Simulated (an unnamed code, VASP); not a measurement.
**Cross-check of TiO2 between VASP and the unnamed code**

One calculation is typed for both programs; each brings its own data sets. How far apart do they land? The cell is taken from a series of runs on this material, whose earlier steps may have relaxed, scaled, displaced or heated it; both programs get it as it stands.

Program: the unnamed code. Level of theory: plane waves, with VASP 6.6.1 beside it; PBE. Results are calculated unless marked as measured.

## Step 1: The starting structure

The cell holds 3 atoms: 1 Ti and 2 O. Its edges and angles: a = 3.026 Å, b = 2.918 Å, c = 28.700 Å, α = 90.0°, β = 90.0°, γ = 121.2°. Vacuum lies along c.

## Step 2: unnamed code: zone-centre phonons, PBE

The unnamed code runs on its PAW soft_1 files.

Second derivatives magnify differences that forces hide, and they need a tight electronic threshold.

input.yaml reads:

```yaml
crystal:
  lattice:
    - [3.0257328797, 0.0, 0.0]
    - [-1.5128664398, 2.495582418, 0.0]
    - [0.0, 0.0, 28.7]
  atoms:
    - { symbol: Ti, position: [0.334694852, 0.6693897041, 0.3484320557] }
    - { symbol: O, position: [0.6659859073, 0.3319718146, 0.3874121301] }
    - { symbol: O, position: [0.6659859073, 0.3319718146, 0.3094519813] }
  periodic: [true, true, false]
kpoints:
  mp_grid: { grid: [12, 12, 1] }
hamiltonian:
  xc: pbe
  pseudopotentials: { kind: paw, paw: { folder: soft_1 } }
scf:
  occupations: { method: fixed }
output:
  eigenvalues: true
phonons:
  method: dfpt
```

Launch:

```bash
dft run input.yaml --threads 4 --pin off --max-ram 16384MiB --backend cpu --events-out ev --progress --plain --runs-dir out
```

Numbers of over 12 decimals in the logs are rounded to 6 here.

The log of the run:

```text
Warning: crystal.symmetry: narrowed to the stabiliser of the run's FFT grids — unitary ops 4 → 2. A phonons.method: dfpt run fills in the rows of the dynamical matrix that it does not solve by its symmetry operations, which is exact only for operations that map its FFT grids onto themselves: filled in by any other, the frequencies could depend on the order in which like atoms are typed, or, by more than the grids' own error, on where the crystal sits among the grids' points. Excluded: 2 operations. The run can therefore solve more perturbations, solve them on more k-points, or both, and cost more. [rest of the remark cut]
Engine: dft, aarch64-unknown-linux-gnu
Pseudopotentials: kind: paw
Pseudopotential: Ti, paw, valence charge 12, recommended cutoff 420 eV (normal), soft_1/Ti.paw
Pseudopotential: O, paw, valence charge 6, recommended cutoff 420 eV (normal), soft_1/O.paw
Functional definition: PBE
  parameter kappa = 0.804
  parameter beta = 0.066725
  exchange = pbe_x(kappa = kappa, mu = beta*pi^2/3)
  correlation = pbe_c(beta = beta)
Crystal: 3 atoms, lattice volume = 216.713 Å³
Basis set: ecut = 420 eV, 4195 PW (Γ), exchange–correlation on 48×48×384 points (8 copies of the dense FFT grid, shifted against one another)
Bands: 16, of which v1, the nominal top of the filled ones, is band 12 counted from 1 (11 counted from 0)
Symmetry: 4 space group operations
k-points: 43 of 144 (irreducible under 2 space group operations, time reversal used)
Non-local potential: Ti, projectors of the file, l = 0: 3, l = 1: 2, l = 2: 3, l = 3: 1
Non-local potential: O, projectors of the file, l = 0: 2, l = 1: 2, l = 2: 1
PAW form: soft (Blöchl's): semilocal exchange-correlation on the pseudo side does not see the compensation charge
PAW one-centre angular grid: Ti, 590 points (default); XC on 64 Gauss nodes
PAW one-centre angular grid: O, 110 points (default); XC on 64 Gauss nodes
Initial density: superposition of atomic densities (neutral atoms: chi_scale 0, normalization atom)
Initial wavefunctions: pseudopotential atomic-orbital guess
Functional: x = pbe(κ = 0.804, μ = 0.219515), c = pbe(β = 0.066725)
SCF iter   1: F=—  HF=-3641.273400 eV  |F-HF|=—  |Δ(HF+E_count)|=         —  Δρ=9.11e-2  dr2=2.07e1  ethr=3.10e-3  ⟨swp⟩=7.0  Hψ=4189  notcnv=0  defer=46
preconditioner: auto → none  [insulator: Δε(μ)=4.581 eV  Ē_g=12.488 eV  n_scr=16 (ndim 8)  ℏωp=10.1 eV  f_vac=0.797  ε∞_Penn≈1.7]
SCF iter   2: F=—  HF=-3654.828178 eV  |F-HF|=—  |Δ(HF+E_count)|=    1.36e1  Δρ=2.95e-1  dr2=2.45e2  ethr=3.10e-3  ⟨swp⟩=6.5  Hψ=3202  notcnv=0  defer=74  recentre
SCF iter   3: F=—  HF=-3638.642974 eV  |F-HF|=—  |Δ(HF+E_count)|=    1.62e1  Δρ=5.72e-2  dr2=9.15e0  ethr=3.10e-3  ⟨swp⟩=5.5  Hψ=2807  notcnv=0  defer=54
SCF iter   4: F=—  HF=-3637.139971 eV  |F-HF|=—  |Δ(HF+E_count)|=    1.50e0  Δρ=2.30e-2  dr2=1.43e0  ethr=3.10e-3  ⟨swp⟩=3.5  Hψ=1908  notcnv=0  defer=47
SCF iter   5: F=—  HF=-3637.037239 eV  |F-HF|=—  |Δ(HF+E_count)|=   1.03e-1  Δρ=1.91e-2  dr2=9.98e-1  ethr=3.10e-3  ⟨swp⟩=3.7  Hψ=1772  notcnv=0  defer=45
SCF iter   6: F=—  HF=-3636.971006 eV  |F-HF|=—  |Δ(HF+E_count)|=   6.62e-2  Δρ=1.46e-2  dr2=6.31e-1  ethr=3.10e-3  ⟨swp⟩=2.9  Hψ=1305  notcnv=0  defer=72
SCF iter   7: F=—  HF=-3636.905281 eV  |F-HF|=—  |Δ(HF+E_count)|=   6.57e-2  Δρ=9.32e-3  dr2=2.57e-1  ethr=2.63e-3  ⟨swp⟩=2.1  Hψ=912  notcnv=0  defer=36
SCF iter   8: F=—  HF=-3636.881351 eV  |F-HF|=—  |Δ(HF+E_count)|=   2.39e-2  Δρ=1.06e-3  dr2=2.31e-3  ethr=1.07e-3  ⟨swp⟩=2.8  Hψ=1285  notcnv=0  defer=21
SCF iter   9: F=—  HF=-3636.882354 eV  |F-HF|=—  |Δ(HF+E_count)|=   1.00e-3  Δρ=1.22e-3  dr2=4.71e-3  ethr=9.62e-6  ⟨swp⟩=4.2  Hψ=1651  notcnv=0  defer=86
SCF iter  10: F=—  HF=-3636.881847 eV  |F-HF|=—  |Δ(HF+E_count)|=   5.08e-4  Δρ=6.49e-4  dr2=8.06e-4  ethr=9.62e-6  ⟨swp⟩=2.2  Hψ=991  notcnv=0  defer=86
SCF iter  11: F=—  HF=-3636.881660 eV  |F-HF|=—  |Δ(HF+E_count)|=   1.87e-4  Δρ=2.06e-4  dr2=9.15e-5  ethr=3.36e-6  ⟨swp⟩=3.4  Hψ=1315  notcnv=0  defer=85
SCF iter  12: F=—  HF=-3636.881645 eV  |F-HF|=—  |Δ(HF+E_count)|=   1.41e-5  Δρ=1.48e-5  dr2=4.71e-7  ethr=3.81e-7  ⟨swp⟩=3.4  Hψ=1460  notcnv=0  defer=85
SCF iter  13: F=—  HF=-3636.881719 eV  |F-HF|=—  |Δ(HF+E_count)|=   7.39e-5  Δρ=4.71e-6  dr2=5.01e-8  ethr=1.96e-9  ⟨swp⟩=4.1  Hψ=1711  notcnv=0  defer=73
SCF iter  14: F=—  HF=-3636.881719 eV  |F-HF|=—  |Δ(HF+E_count)|=   3.47e-9  Δρ=1.09e-6  dr2=1.49e-9  ethr=2.09e-10  ⟨swp⟩=2.7  Hψ=1260  notcnv=0  defer=74
SCF iter  15: F=—  HF=-3636.881719 eV  |F-HF|=—  |Δ(HF+E_count)|=  7.36e-10  Δρ=2.34e-7  dr2=1.09e-10  ethr=6.20e-12  ⟨swp⟩=4.0  Hψ=1668  notcnv=0  defer=74
SCF iter  16: F=-3636.881719 eV  HF=-3636.881719 eV  |F-HF|=7.28e-12  |Δ(HF+E_count)|=  1.46e-11  Δρ=5.43e-8  dr2=4.86e-12  ethr=1.00e-12  ⟨swp⟩=15.6  Hψ=6146  notcnv=0
SCF 1 converged in 16 iterations: F = -3636.881719 eV  dr2 = 4.86e-12
  greatest PAW one-centre occupation: 0.999 electrons in one spin orbital (limit 2), on the Ti atom at site 0 (counted from 0), in its partial waves of l = 0
DFPT response loops at Γ: preconditioner auto → none (the input reference at scf.mixing.eps_inf says where Resta's filter doesn't serve); β = 0.50; Broyden in place of MSR1
SCF converged after 16 iterations
Free energy (F): -3636.881719 eV
Harris-Foulkes:  -3636.881719 eV  (|F-HF|=7.28e-12)
Internal energy: -3636.881719 eV  (E = F + TS)
E sigma→0 (E₀):  -3636.881719 eV
Fermi energy:    -8.331992 eV
--- Per-component energies (eV) ---
  E_band       = -610.947133
  E_kinetic    = 612.137700
  E_local      = -43835.500120  (includes V_loc(G=0)·N_el)
  E_nonlocal   = 161.930619
  E_hartree    = 21516.662429
  E_xc         = -259.010136
  E_vxc        = -327.636061  (∫ρ·V_xc dr)
  E_paw        = -1364.081925  (= ΣΔE_a)
  E_vpaw       = -255.205363  (= ΣTr[D̂ρ^β])
  E_aug_tail   = 0.001409  (compensation charges beyond the density's cutoff)
  E_ewald      = 19530.978304
  E_smearing   = -0.000000  (= −TS)
  E_closure    = -0.000000  (closes the sum)
  Σ components = -3636.881719   (vs F -3636.881719, Δ=0.00e0)
--- Band table (eV; the first three rows and the last of 43) ---
  k-point 0: bands = [... 8 lower, -11.1996, -10.0837, -10.0168, -8.5261, -5.4292, -4.7087, -4.5017, -4.3412]
  k-point 1: bands = [... 8 lower, -11.3611, -10.2172, -10.1336, -8.4566, -5.6468, -4.5741, -4.5376, -4.4292]
  k-point 2: bands = [... 8 lower, -11.2542, -10.5339, -10.4257, -8.3630, -6.1502, -4.6291, -4.5248, -4.2358]
  k-point 42: bands = [... 8 lower, -11.4270, -10.7531, -10.2622, -8.5888, -7.2371, -5.3833, -4.1591, -4.1233]
--- Phonons (Γ-DFPT): 9 representative perturbations + reference, on 43 of 144 k-points (Σ response iterations 48) ---
  ASR residual: 6.994e-5 → 0.000e0 eV/Å²; symmetrization residual: 3.720e-6 eV/Å²
  The last average, over the group as it would stand without the narrowing to the FFT grids, took up to 2.631e-6 eV/Å² of the zone centre's force constants
  ASR residual per site (eV/Å²): 6.64e-5 6.99e-5 6.88e-5
  Γ frequencies (cm⁻¹): -349.83 -336.12 0.00 0.00 0.00 355.51 372.54 562.64 711.85
  non-analytic LO–TO correction: not included (Born effective charges unavailable; polar crystals: no LO–TO splitting at Γ)
```

Elapsed: 76 s, on 4 threads of Arm Neoverse N1, shared host; peak memory 0.92 GiB.

(Continued in part 2 of 2.)

[Lines on the potential files, build, host, timing and source positions are cut from VASP's logs without a mark.]

[Logs are printed without paths, hosts, clocks, repeated set-up lines and the standing remarks that a program may print on its own settings, such as how far it seeks lower states.]

[Hosts, paths, dates, database ids (printed as entryN), source tags and the programs' standing remarks are cut or masked in the printed files.]

[VASP runs that did not converge can be left out without a line of their own.]
